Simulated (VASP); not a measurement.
Method: PBE GGA + U (Dudarev), VASP's PBE PAW potentials (set 64) (plane waves; VASP 6.6.1).

VASP ran on this input.

File POSCAR:
```
MoC
1
    3.9638470000     0.0000000000     0.0000000000
   -1.9819230000     3.4327920000     0.0000000000
    0.0000000000     0.0000000000     5.5246320000
Mo C
2 2
Direct
  0.0000000000   0.0000000000   0.0000000000
  0.0000000000   0.0000000000   0.5000000000
  0.3333330000   0.6666670000   0.2500000000
  0.6666670000   0.3333330000   0.7500000000
```

### KPOINTS
```
Automatic mesh
0
G
  6 6 4
```

INCAR:
```
ALGO  =  Normal
EDIFF  =  1E-6
ENCUT  =  520
GGA  =  PE
ISIF  =  2
ISMEAR  =  0
LASPH  =  .TRUE.
LCHARG  =  .FALSE.
LDAU  =  .TRUE.
LDAUJ  =  0 0
LDAUL  =  2 -1
LDAUPRINT  =  1
LDAUTYPE  =  2
LDAUU  =  5.0 0
LMAXMIX  =  2
LORBIT  =  10
LREAL  =  .FALSE.
LWAVE  =  .FALSE.
NELM  =  100
PREC  =  Accurate
SIGMA  =  0.05
SYSTEM  =  MoC
```

POTCAR, in this order: Mo_sv C (PBE.64 set). Program: vasp_std.

Output of the run:

OSZICAR:
```
       N       E                     dE             d eps       ncg     rms          rms(c)
DAV:   1     0.302773260297E+03    0.30277E+03   -0.20324E+04   988   0.156E+03
DAV:   2    -0.105716900130E+02   -0.31334E+03   -0.30856E+03  1056   0.423E+02
DAV:   3    -0.266802380356E+02   -0.16109E+02   -0.15897E+02  1346   0.753E+01
DAV:   4    -0.270245952353E+02   -0.34436E+00   -0.31662E+00  1158   0.946E+00
DAV:   5    -0.270387470923E+02   -0.14152E-01   -0.14134E-01  1268   0.144E+00    0.182E+01
DAV:   6    -0.250010260917E+02    0.20377E+01   -0.13609E+02  1192   0.475E+01    0.160E+01
DAV:   7    -0.194859365155E+02    0.55151E+01   -0.35616E+01  1216   0.235E+01    0.333E+00
DAV:   8    -0.194407266881E+02    0.45210E-01   -0.97015E-01  1130   0.561E+00    0.187E+00
DAV:   9    -0.194192497637E+02    0.21477E-01   -0.35343E-01  1234   0.329E+00    0.825E-01
DAV:  10    -0.194272076234E+02   -0.79579E-02   -0.14588E-01  1308   0.185E+00    0.591E-01
DAV:  11    -0.194219147252E+02    0.52929E-02   -0.62745E-02  1252   0.874E-01    0.152E-01
DAV:  12    -0.194225276523E+02   -0.61293E-03   -0.25216E-03  1174   0.212E-01    0.126E-01
DAV:  13    -0.194229627727E+02   -0.43512E-03   -0.14139E-03  1298   0.171E-01    0.315E-02
DAV:  14    -0.194230838244E+02   -0.12105E-03   -0.28546E-04  1322   0.585E-02    0.329E-02
DAV:  15    -0.194231513804E+02   -0.67556E-04   -0.20312E-04  1314   0.526E-02    0.192E-02
DAV:  16    -0.194231777655E+02   -0.26385E-04   -0.69355E-05  1062   0.268E-02    0.195E-02
DAV:  17    -0.194231911088E+02   -0.13343E-04   -0.30717E-05  1152   0.148E-02    0.229E-02
DAV:  18    -0.194231966334E+02   -0.55246E-05   -0.15072E-05  1128   0.107E-02    0.334E-02
DAV:  19    -0.194232013911E+02   -0.47577E-05   -0.88444E-06  1012   0.130E-02    0.193E-02
DAV:  20    -0.194232036656E+02   -0.22744E-05   -0.46987E-06   894   0.974E-03    0.112E-02
DAV:  21    -0.194232048177E+02   -0.11522E-05   -0.27275E-06   820   0.647E-03    0.811E-03
DAV:  22    -0.194232054130E+02   -0.59525E-06   -0.28910E-06   888   0.100E-02
   1 F= -.19423205E+02 E0= -.19414607E+02  d E =-.171976E-01
```

File OUTCAR:
```
------------------------ aborting loop because EDIFF is reached ----------------------------------------
  FORCE on cell =-STRESS in cart. coord.  units (eV):
  Direction    XX          YY          ZZ          XY          YZ          ZX
  --------------------------------------------------------------------------------------
  Total      -22.3855552    -22.3855526    -16.3862318     -0.0000033      0.0000000      0.0000000
  in kB     -477.1014373   -477.1013821   -349.2383666     -0.0000695      0.0000000      0.0000000
  external PRESSURE =    -434.4803953 kB  Pullay stress =       0.0000000 kB
  volume of cell :       75.17
      direct lattice vectors                 reciprocal lattice vectors
     3.963847000  0.000000000  0.000000000     0.252280171  0.145653996  0.000000000
    -1.981923000  3.432792000  0.000000000     0.000000000  0.291308066  0.000000000
     0.000000000  0.000000000  5.524632000     0.000000000  0.000000000  0.181007531
 POSITION                                       TOTAL-FORCE (eV/Angst)
 -----------------------------------------------------------------------------------
      0.00000      0.00000      0.00000        -0.000000      0.000000      0.000000
      0.00000      0.00000      2.76232        -0.000000      0.000000      0.000000
     -0.00000      2.28853      1.38116         0.000000     -0.000000      0.000000
      1.98193      1.14426      4.14347        -0.000000      0.000000     -0.000000
 -----------------------------------------------------------------------------------
    total drift:                                0.000000      0.000000      0.000000
  FREE ENERGIE OF THE ION-ELECTRON SYSTEM (eV)
  ---------------------------------------------------
  free  energy   TOTEN  =       -19.4232054130 eV

  energy  without entropy=      -19.4060077774  energy(sigma->0) =      -19.41460660

 total charge

# of ion       s       p       d       tot
------------------------------------------
    1        2.248   6.088   3.420  11.755
    2        2.248   6.088   3.420  11.755
    3        0.890   1.180   0.000   2.070
    4        0.890   1.180   0.000   2.070
--------------------------------------------------
tot          6.277  14.534   6.839  27.650
```
(Selected blocks of OUTCAR.)

OUTCAR:
```
 val. band max:        5.2097353877   @ k =   0.5000   0.0000   0.2500

 cond. band min:       5.2280767026   @ k =   0.3333   0.1667   0.2500


 Fermi energy:         5.2169060995

 k-point     1 :       0.0000    0.0000    0.0000
  band No.  band energies     occupation
      1     -57.4594      2.00000
      2     -57.3698      2.00000
      3     -31.5166      2.00000
      4     -31.5159      2.00000
      5     -31.5159      2.00000
      6     -31.4322      2.00000
      7     -31.4322      2.00000
      8     -30.7314      2.00000
      9      -5.1731      2.00000
     10      -3.2896      2.00000
     11       1.1866      2.00000
     12       1.5177      2.00000
     13       1.9736      2.00000
     14       1.9737      2.00000
     15       4.0408      2.00000
     16       4.0408      2.00000
     17       5.0122      2.00000
     18       5.0122      2.00000
     19       5.3483      0.00020
     20       5.3483      0.00020
     21       6.0384      0.00000
     22       6.9112      0.00000

 k-point     2 :       0.1667    0.0000    0.0000
  band No.  band energies     occupation
      1     -57.4590      2.00000
      2     -57.3695      2.00000
      3     -31.5223      2.00000
      4     -31.5175      2.00000
      5     -31.5154      2.00000
      6     -31.4374      2.00000
      7     -31.4335      2.00000
      8     -30.7310      2.00000
      9      -4.9328      2.00000
     10      -3.4236      2.00000
     11       1.4491      2.00000
     12       1.5442      2.00000
     13       2.0491      2.00000
     14       2.2868      2.00000
     15       3.3196      2.00000
     16       3.7770      2.00000
     17       4.2315      2.00000
     18       5.0977      1.99926
     19       5.1982      1.40397
     20       5.6734      0.00000
     21       6.4586      0.00000
     22       6.8956      0.00000

 k-point     3 :       0.3333    0.0000    0.0000
  band No.  band energies     occupation
      1     -57.4584      2.00000
...
```

The structure was generated: MoC was put into the NiAs type (P6_3/mmc), which need not be its known phase. The cell was not relaxed at this level. The k-mesh is coarse (spacing up to 0.31 per Å, 2π included), so the numbers may not be converged in it. The run is one of a series of settings (LDAU = .TRUE., LDAUJ = 0 0, LDAUL = 2 -1, LDAUTYPE = 2, LDAUU = 5.0 0, LMAXMIX = 2 against the base run), some of them coarse on purpose. VASP warned that the highest band is occupied, so more bands are needed.
